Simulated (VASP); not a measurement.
A run of VASP 6.6.1 is set up as follows.

Contents of INCAR:

```
PREC = Accurate ; ENCUT = 520
EDIFF = 1E-6 ; ISMEAR = -1
SIGMA = 0.1 ; LREAL = F
LASPH = T ; NELM = 100
ALGO = Fast ; ISIF = 2
LWAVE = F ; LCHARG = F
GGA = PS ; NBANDS = 66
```

File KPOINTS:

```
regular mesh
0
Gamma
  5 5 2
```

POSCAR

```
Ba2CeCu3O7
1.0
    3.8959998900      0.0000000000      0.0000000000
    0.0000000000      3.9526690100      0.0000000000
    0.0000000000      0.0000000000     11.8741993600
Cu O Ce Ba
3 7 1 2
Direct
    0.0000000000      0.0000000000      0.0000000000
    0.0000000000      0.0000000000      0.3500000000
    0.0000000000      0.0000000000      0.6500000000
    0.0000000000      0.5000000000      0.0000000000
    0.5000000000      0.0000000000      0.3610000000
    0.5000000000      0.0000000000      0.6390000000
    0.0000000000      0.5000000000      0.3570000000
    0.0000000000      0.5000000000      0.6430000000
    0.0000000000      0.0000000000      0.1660000000
    0.0000000000      0.0000000000      0.8340000000
    0.5000000000      0.5000000000      0.5000000000
    0.5000000000      0.5000000000      0.1824000000
    0.5000000000      0.5000000000      0.8176000000
```

Potentials or basis: VASP PAW PBE potentials, release 64 (Cu, O, Ce, Ba_sv).

Command:

```bash
$ cat potpaw_PBE.64/Cu/POTCAR potpaw_PBE.64/O/POTCAR potpaw_PBE.64/Ce/POTCAR potpaw_PBE.64/Ba_sv/POTCAR > POTCAR
$ mpirun -np 1 vasp_std > vasp.out
```

Question: Estimate the pressure.

Answer: -7.8 GPa.

Question: What does it give for the band gap on the k mesh?

Answer: None (metal or under the smearing width).

Question: What does it give for the largest force?

Answer: 1.965 eV/Å.

Stress tensor (GPa, compression positive):
```
 -4.84   0.00   0.00
  0.00  -6.17   0.00
  0.00   0.00 -12.29
```

Caveat: the PAW data sets were made with another functional, which shifts forces and pressure a little; an odd number of electrons without spin polarisation forces a metal; a magnetic or distorted state may lie lower; the run has no spin polarisation; without U or exact exchange the f levels are misplaced, which can close gaps and shift moments and volumes. Spin-orbit coupling is left out, which matters for the levels of Ba, Ce.

Run time: the PBEsol single point behind this (13 atoms in its input) took 12 min (wall time) on one MPI rank of Intel Xeon 6975P-C (Granite Rapids). The host was shared with other jobs, which can slow a run.
